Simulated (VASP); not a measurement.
Computed with r2SCAN meta-GGA, VASP's PBE PAW potentials (set 64) (plane waves; VASP).

The input files of a VASP run:

KPOINTS:
```
Automatic mesh
0
Gamma
6 6 4
0 0 0
```

**INCAR**
```
! general
SYSTEM =Te
PREC   =Accurate
ENCUT  =500
LREAL  =.FALSE.   ! projection in real space or not
LASPH  =.TRUE.   ! aspherical one-centre terms

! electronic loop
EDIFF  =1E-6   ! SCF stop (eV)
NELM   =100   ! most electronic steps
ALGO   =Normal   ! blocked Davidson
LMAXMIX=4   ! l cut-off of mixed one-centre charges
LMIXTAU=.TRUE.

! smearing
ISMEAR =0   ! Gaussian
SIGMA  =0.05

! functional
METAGGA=R2SCAN

! ions
IBRION =2   ! conjugate gradients
NSW    =40   ! most ionic steps
ISIF   =3   ! ions, shape and volume
EDIFFG =-0.02
PSTRESS=50   ! kbar

! output
LWAVE  =.FALSE.
LCHARG =.FALSE.
```

### POSCAR
```
Te
1
    2.3054474500    -3.9931517868     0.0000000000
    2.3054474500     3.9931517868     0.0000000000
    0.0000000000     0.0000000000     5.9143788924
Te
3
Direct
  0.0000000000   0.2544466471   0.6666670000
  0.7455533529   0.7455533529   0.0000000000
  0.2544466471   0.0000000000   0.3333330000
```

POTCAR, in this order: Te (PBE.64 set). Program: vasp_std.

Energy and stress use the plane-wave basis of the starting cell. Unless said otherwise, spin-orbit coupling is left out, though it shifts the bands of the heavy elements here.

Problem. What does the run give for the energy per atom (σ→0), volume per atom, band gap (on the k-mesh)?

Solution. 
```
Quantity                            Value
------------------------  ---------------
energy per atom (σ→0)     -25.349 eV/atom
band gap (on the k-mesh)          0.05 eV
volume per atom            30.58 Å^3/atom
```

### OSZICAR
```
...
DAV:   4    -0.760463617180E+02    0.91213E-03   -0.26823E-03   639   0.334E-01    0.316E-01
DAV:   5    -0.760460124389E+02    0.34928E-03   -0.47745E-04   654   0.218E-01    0.113E-01
DAV:   6    -0.760463670915E+02   -0.35465E-03   -0.49137E-04   624   0.230E-01    0.192E-02
DAV:   7    -0.760464404884E+02   -0.73397E-04   -0.49717E-05   624   0.785E-02    0.987E-03
DAV:   8    -0.760464430093E+02   -0.25208E-05   -0.24161E-06   598   0.156E-02    0.697E-03
DAV:   9    -0.760464418613E+02    0.11480E-05   -0.54822E-07   312   0.748E-03    0.178E-03
DAV:  10    -0.760464418341E+02    0.27218E-07   -0.18812E-07   312   0.427E-03
   7 F= -.73183446E+02 E0= -.73183021E+02  d E =-.126169E-01
```

The compound is Te in the trig structure. This run relaxes it under an external pressure of 5 GPa, so F and E0 in the last line of OSZICAR include the pressure-volume term (they are enthalpies), while the energy per atom above leaves it out. Symmetry was kept, so distortions that lower it aren't found.
